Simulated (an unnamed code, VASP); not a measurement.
**InTe in two plane-wave programs**

Wanted: the spread between two codes on one cell, functional and k mesh. The cell is taken from a series of runs on this material, whose earlier steps may have relaxed, scaled, displaced or heated it; both programs get it as it stands.

Method: plane waves, with VASP 6.6.1 beside it; PBE, in the unnamed code.

## (1) Set-up

The cell holds 4 atoms: 2 In and 2 Te. Cell: a = 4.339 Å, b = 4.372 Å, c = 34.500 Å, α = 90.0°, β = 90.0°, γ = 119.8°. Vacuum lies along c.

As a file:

```cif
data_structure
_symmetry_space_group_name_H-M 'P 1'
_symmetry_Int_Tables_number 1
_cell_length_a 4.3394
_cell_length_b 4.3723
_cell_length_c 34.5000
_cell_angle_alpha 90.000
_cell_angle_beta 90.000
_cell_angle_gamma 119.751
_cell_volume 568.30
loop_
_atom_site_label
_atom_site_type_symbol
_atom_site_fract_x
_atom_site_fract_y
_atom_site_fract_z
_atom_site_occupancy
In1 In 0.33392 0.66784 0.35972 1
In2 In 0.33392 0.66784 0.27796 1
Te3 Te 0.66608 0.33216 0.40015 1
Te4 Te 0.66608 0.33216 0.23753 1
```

## (2) VASP: zone-centre phonons, PBE

Second derivatives magnify differences that forces hide, and they need a tight electronic threshold.

Lines of VASP's logs that name or quote its potential files are left out.

Contents of INCAR:

```
SYSTEM = InTe
PREC = Accurate
ENCUT = 500
EDIFF = 1E-08
NELM = 120
ISMEAR = 0
SIGMA = 0.01
LREAL = .FALSE.
ALGO = Normal
GGA = PE
NBANDS = 25
LORBIT = 11
LWAVE = .FALSE.
LCHARG = .FALSE.
ISIF = 2
IBRION = 8
LASPH = .TRUE.
GGA_COMPAT = .FALSE.
EFERMI = MIDGAP
NELMDL = -8
KPAR = 2
```

Contents of POSCAR:

```
InTe
1.0
    4.3394069486      0.0000000000      0.0000000000
   -2.1697034743      3.7959966211      0.0000000000
    0.0000000000      0.0000000000     34.5000080000
In Te
2 2
Direct
    0.3339206498      0.6678412996      0.3597226918
    0.3339206498      0.6678412996      0.2779583197
    0.6660793502      0.3321587004      0.4001537758
    0.6660793502      0.3321587004      0.2375272357
```

Contents of KPOINTS:

```
Automatic mesh
0
Gamma
9 9 1
0 0 0
```

PAW data sets: In_d and Te (PBE family, release 64).

On the command line:

```bash
mpirun -np 2 vasp_std
```

Numbers of over 12 decimals in the logs are rounded to 6 here.

The log of the run:

```text
[banner, memory and clock lines left out]
running    2 mpi-ranks, on    1 nodes
 distrk:  each k-point on    1 cores,    2 groups
 distr:  one band on    1 cores,    1 groups

 POSCAR found type information on POSCAR InTe
 POSCAR found :  2 types and       4 ions
 LDA part: xc-table for (Slater+PW92), standard interpolation
 POSCAR, INCAR and KPOINTS ok, starting setup
 FFT: planning ... GRIDC
 FFT: planning ... GRID_SOFT
 FFT: planning ... GRID
 WAVECAR not read
 entering main loop
       N       E                     dE             d eps       ncg     rms          rms(c)
DAV:   1     0.273004302246E+03    0.27300E+03   -0.13864E+04  1450   0.108E+03
DAV:   2     0.121173735243E+02   -0.26089E+03   -0.25718E+03  1499   0.273E+02
DAV:   3    -0.120409545402E+02   -0.24158E+02   -0.24068E+02  1633   0.108E+02
DAV:   4    -0.129333913445E+02   -0.89244E+00   -0.89190E+00  1651   0.248E+01
DAV:   5    -0.129585296706E+02   -0.25138E-01   -0.25138E-01  1969   0.375E+00
DAV:   6    -0.129592169806E+02   -0.68731E-03   -0.68731E-03  1947   0.507E-01
DAV:   7    -0.129592412632E+02   -0.24283E-04   -0.24282E-04  1986   0.931E-02
DAV:   8    -0.129592424372E+02   -0.11740E-05   -0.11738E-05  1875   0.181E-02    0.712E+00
DAV:   9    -0.127778686323E+02    0.18137E+00   -0.39703E-01  1612   0.768E+00    0.462E+00
DAV:  10    -0.127664017942E+02    0.11467E-01   -0.30431E-01  1833   0.394E+00    0.104E+00
DAV:  11    -0.127607625201E+02    0.56393E-02   -0.27266E-02  1663   0.182E+00    0.730E-01
DAV:  12    -0.127609947136E+02   -0.23219E-03   -0.40125E-03  1664   0.384E-01    0.247E-01
DAV:  13    -0.127612365509E+02   -0.24184E-03   -0.46134E-04  1628   0.136E-01    0.538E-02
DAV:  14    -0.127613405202E+02   -0.10397E-03   -0.15068E-04  1439   0.618E-02    0.331E-02
[...]
DAV:  23    -0.127616166200E+02   -0.25598E-05   -0.41390E-08  1227   0.530E-04    0.396E-04
DAV:  24    -0.127616171589E+02   -0.53887E-06   -0.14660E-08  1147   0.456E-04    0.175E-04
DAV:  25    -0.127616178581E+02   -0.69923E-06   -0.59949E-09  1031   0.250E-04    0.101E-04
DAV:  26    -0.127616182739E+02   -0.41578E-06   -0.27016E-09  1025   0.153E-04    0.142E-04
DAV:  27    -0.127616184513E+02   -0.17747E-06    0.85905E-10  1038   0.933E-05    0.505E-05
DAV:  28    -0.127616184873E+02   -0.35983E-07    0.25128E-09  1100   0.527E-05    0.511E-05
DAV:  29    -0.127616185054E+02   -0.18100E-07    0.26915E-09   872   0.387E-05    0.242E-05
DAV:  30    -0.127616185105E+02   -0.50786E-08    0.27071E-09   907   0.291E-05
   1 F= -.12761619E+02 E0= -.12761619E+02  d E =0.000000E+00
 Linear response reoptimize wavefunctions to high precision
DAV:   1    -0.127616185133E+02   -0.27667E-08    0.27207E-09   940   0.187E-05
DAV:   2    -0.127616185132E+02    0.41837E-10    0.27200E-09   741   0.103E-05
DAV:   3    -0.127616185132E+02   -0.12733E-10    0.27279E-09   695   0.678E-06
 Linear response DOF=           6
 Linear response progress:
  Degree of freedom:   1/  6
       N       E                     dE             d eps       ncg     rms          rms(c)
RMM:   1    -0.231960467429E+00   -0.23196E+00   -0.12862E-01  2958   0.413E+00
RMM:   2    -0.234408266665E+00   -0.24478E-02   -0.15226E-02  3403   0.886E-01    0.933E-02
RMM:   3    -0.234440653789E+00   -0.32387E-04   -0.18242E-03  3712   0.286E-01    0.422E-02
RMM:   4    -0.234308423477E+00    0.13223E-03   -0.17063E-04  3864   0.992E-02    0.271E-02
RMM:   5    -0.234279836631E+00    0.28587E-04   -0.27566E-05  3794   0.364E-02    0.532E-03
RMM:   6    -0.234265204451E+00    0.14632E-04   -0.42820E-06  3984   0.143E-02    0.168E-03
RMM:   7    -0.234262410939E+00    0.27935E-05   -0.81866E-07  3958   0.514E-03    0.701E-04
RMM:   8    -0.234260207860E+00    0.22031E-05    0.22832E-07  4019   0.236E-03    0.238E-04
RMM:   9    -0.234260082142E+00    0.12572E-06   -0.20522E-07  4288   0.103E-03    0.166E-04
RMM:  10    -0.234260088892E+00   -0.67500E-08    0.25471E-07  4183   0.537E-04    0.635E-05
RMM:  11    -0.234260193224E+00   -0.10433E-06    0.11744E-07  4136   0.303E-04    0.750E-05
RMM:  12    -0.234260193535E+00   -0.31133E-09    0.17011E-07  4263   0.180E-04    0.898E-05
RMM:  13    -0.234260250005E+00   -0.56470E-07    0.52693E-09  4029   0.119E-04    0.811E-05
[...]
RMM:   1    -0.232062286290E+00   -0.23206E+00   -0.12958E-01  1806   0.412E+00
RMM:   2    -0.234513875777E+00   -0.24516E-02   -0.14925E-02  2061   0.878E-01    0.937E-02
RMM:   3    -0.234546115673E+00   -0.32240E-04   -0.18143E-03  2264   0.288E-01    0.427E-02
RMM:   4    -0.234414924194E+00    0.13119E-03   -0.17000E-04  2348   0.980E-02    0.274E-02
RMM:   5    -0.234385321159E+00    0.29603E-04   -0.30849E-05  2321   0.365E-02    0.563E-03
RMM:   6    -0.234370899065E+00    0.14422E-04   -0.71212E-06  2427   0.140E-02    0.177E-03
RMM:   7    -0.234369198336E+00    0.17007E-05   -0.26996E-06  2446   0.507E-03    0.119E-03
RMM:   8    -0.234366148347E+00    0.30500E-05   -0.10677E-06  2306   0.235E-03    0.278E-04
RMM:   9    -0.234366345447E+00   -0.19710E-06   -0.70358E-07  2551   0.101E-03    0.217E-04
RMM:  10    -0.234366257503E+00    0.87944E-07   -0.39244E-07  2623   0.524E-04    0.207E-04
RMM:  11    -0.234366224054E+00    0.33448E-07   -0.20351E-08  2289   0.295E-04    0.619E-05
[...]
RMM:  20    -0.249790739392E+00    0.97993E-07    0.56571E-08  2196   0.129E-04    0.219E-04
RMM:  21    -0.249790987979E+00   -0.24859E-06    0.85688E-08  2174   0.127E-04    0.105E-04
RMM:  22    -0.249790844844E+00    0.14313E-06   -0.19551E-09  2157   0.819E-05    0.473E-05
RMM:  23    -0.249790871070E+00   -0.26226E-07    0.22986E-08  2418   0.693E-05    0.307E-05
RMM:  24    -0.249790884708E+00   -0.13639E-07    0.79130E-09  2435   0.465E-05    0.400E-05
RMM:  25    -0.249790871720E+00    0.12988E-07   -0.11819E-08  2447   0.437E-05    0.989E-06
RMM:  26    -0.249790858496E+00    0.13224E-07   -0.17452E-08  2322   0.359E-05    0.101E-05
RMM:  27    -0.249790867383E+00   -0.88867E-08   -0.16256E-08  2491   0.343E-05    0.137E-06
 first order change of Fermi-energy   0.25270E+00
 force on displaced ion       1 direction 3 :  -0.000   0.068  -9.739
 Linear response progress:
  Degree of freedom:   4/  6
       N       E                     dE             d eps       ncg     rms          rms(c)
RMM:   1    -0.470898783924E-01   -0.47090E-01    0.56325E-02  3938   0.102E+00
RMM:   2    -0.452846226348E-01    0.18053E-02    0.64751E-04  3388   0.406E-01    0.940E-02
RMM:   3    -0.458899090024E-01   -0.60529E-03   -0.12539E-03  3898   0.150E-01    0.423E-02
RMM:   4    -0.459942012724E-01   -0.10429E-03   -0.10298E-04  3840   0.557E-02    0.271E-02
RMM:   5    -0.460535562493E-01   -0.59355E-04   -0.12279E-05  3800   0.216E-02    0.734E-03
RMM:   6    -0.460578379682E-01   -0.42817E-05   -0.19375E-06  3800   0.752E-03    0.327E-03
RMM:   7    -0.460541076657E-01    0.37303E-05   -0.31379E-07  3684   0.329E-03    0.626E-04
RMM:   8    -0.460555685535E-01   -0.14609E-05   -0.51776E-08  3964   0.106E-03    0.575E-04
RMM:   9    -0.460555553807E-01    0.13173E-07    0.18073E-07  4324   0.354E-04    0.681E-04
RMM:  10    -0.460559268026E-01   -0.37142E-06   -0.12095E-07  3660   0.209E-04    0.568E-04
RMM:  11    -0.460558799292E-01    0.46873E-07    0.14342E-07  3193   0.140E-04    0.384E-04
RMM:  12    -0.460558907048E-01   -0.10776E-07   -0.71735E-08  4033   0.688E-05    0.362E-04
RMM:  13    -0.460559099166E-01   -0.19212E-07    0.39085E-09  3872   0.388E-05    0.304E-04
RMM:  14    -0.460559200085E-01   -0.10092E-07    0.13848E-08  4067   0.268E-05    0.263E-04
RMM:  15    -0.460559175922E-01    0.24163E-08    0.36554E-08  3722   0.238E-05    0.190E-04
 first order change of Fermi-energy  -0.13453E-03
 force on displaced ion       3 direction 1 :  -4.167  -0.003   0.001
 Linear response progress:
  Degree of freedom:   5/  6
       N       E                     dE             d eps       ncg     rms          rms(c)
RMM:   1    -0.472244877030E-01   -0.47224E-01    0.56997E-02  2374   0.102E+00
RMM:   2    -0.454064400475E-01    0.18180E-02    0.62377E-04  2079   0.409E-01    0.953E-02
RMM:   3    -0.460159247532E-01   -0.60948E-03   -0.12638E-03  2385   0.150E-01    0.430E-02
RMM:   4    -0.461214641942E-01   -0.10554E-03   -0.10672E-04  2354   0.564E-02    0.264E-02
RMM:   5    -0.461841661178E-01   -0.62702E-04   -0.13974E-05  2313   0.229E-02    0.642E-03
RMM:   6    -0.461836390098E-01    0.52711E-06   -0.19028E-06  2316   0.735E-03    0.336E-03
RMM:   7    -0.461796148196E-01    0.40242E-05   -0.33174E-07  2255   0.327E-03    0.508E-04
RMM:   8    -0.461814021237E-01   -0.17873E-05   -0.21600E-08  2452   0.108E-03    0.633E-04
RMM:   9    -0.461814711170E-01   -0.68993E-07    0.23580E-07  2622   0.376E-04    0.649E-04
RMM:  10    -0.461815030021E-01   -0.31885E-07    0.22688E-09  2521   0.152E-04    0.750E-04
RMM:  11    -0.461816808031E-01   -0.17780E-06    0.87467E-08  2008   0.243E-04    0.190E-04
RMM:  12    -0.461816572118E-01    0.23591E-07    0.49775E-08  2406   0.838E-05    0.155E-04
RMM:  13    -0.461815963621E-01    0.60850E-07   -0.30485E-08  2269   0.459E-05    0.131E-04
RMM:  14    -0.461815832661E-01    0.13096E-07   -0.18489E-08  2190   0.333E-05    0.847E-05
RMM:  15    -0.461815744026E-01    0.88635E-08   -0.33220E-08  2370   0.289E-05    0.347E-05
 first order change of Fermi-energy  -0.34534E-02
 force on displaced ion       3 direction 2 :   0.000  -4.145   0.045
 Linear response progress:
  Degree of freedom:   6/  6
       N       E                     dE             d eps       ncg     rms          rms(c)
RMM:   1    -0.713364782894E-01   -0.71336E-01    0.66526E-02  2385   0.103E+00
RMM:   2    -0.701473303935E-01    0.11891E-02    0.46729E-05  1996   0.401E-01    0.965E-02
RMM:   3    -0.702649229653E-01   -0.11759E-03   -0.76358E-04  2299   0.176E-01    0.497E-02
RMM:   4    -0.702560284938E-01    0.88945E-05   -0.10496E-04  2407   0.535E-02    0.363E-02
RMM:   5    -0.701969916541E-01    0.59037E-04   -0.57218E-05  2298   0.330E-02    0.763E-03
RMM:   6    -0.701901798067E-01    0.68118E-05   -0.45514E-06  2305   0.112E-02    0.789E-03
RMM:   7    -0.701893740435E-01    0.80576E-06   -0.27574E-06  2364   0.358E-03    0.690E-03
RMM:   8    -0.701907630767E-01   -0.13890E-05   -0.13575E-06  2191   0.152E-03    0.516E-03
RMM:   9    -0.701893515308E-01    0.14115E-05   -0.96697E-07  2341   0.208E-03    0.485E-03
RMM:  10    -0.701886404053E-01    0.71113E-06    0.27393E-08  2072   0.791E-04    0.152E-03
RMM:  11    -0.701886089206E-01    0.31485E-07   -0.10580E-07  2417   0.305E-04    0.158E-03
RMM:  12    -0.701888566951E-01   -0.24777E-06   -0.50410E-08  2104   0.236E-04    0.605E-04
RMM:  13    -0.701913849034E-01   -0.25282E-05   -0.19211E-07  3032   0.928E-04    0.215E-03
RMM:  14    -0.701914696501E-01   -0.84747E-07   -0.10097E-06  2146   0.153E-04    0.183E-03
RMM:  15    -0.701923371545E-01   -0.86750E-06   -0.10972E-07  2761   0.578E-04    0.603E-04
RMM:  16    -0.701926916492E-01   -0.35449E-06   -0.16682E-07  2464   0.269E-04    0.366E-04
RMM:  17    -0.701928144835E-01   -0.12283E-06   -0.70028E-08  2406   0.247E-04    0.162E-04
RMM:  18    -0.701928613357E-01   -0.46852E-07    0.29684E-08  2361   0.957E-05    0.169E-04
RMM:  19    -0.701928259533E-01    0.35382E-07   -0.15900E-07  2407   0.722E-05    0.150E-04
RMM:  20    -0.701927819243E-01    0.44029E-07    0.42104E-08  2326   0.934E-05    0.354E-05
RMM:  21    -0.701927767366E-01    0.51877E-08   -0.10120E-07  2315   0.543E-05    0.652E-06
RMM:  22    -0.701927831010E-01   -0.63644E-08    0.14524E-08  2428   0.344E-05    0.504E-06
 first order change of Fermi-energy  -0.31438E+00
 force on displaced ion       3 direction 3 :   0.000   0.036  -5.283
 Linear response finished
```

[end of part 1 of 2]

[Lines on the potential files, build, host, timing and source positions are cut from VASP's logs without a mark.]

[Logs are printed without paths, hosts, clocks, repeated set-up lines and the standing remarks that a program may print on its own settings, such as how far it seeks lower states.]

[Hosts, paths, dates, database ids (printed as entryN), source tags and the programs' standing remarks are cut or masked in the printed files.]

[VASP runs that did not converge can be left out without a line of their own.]
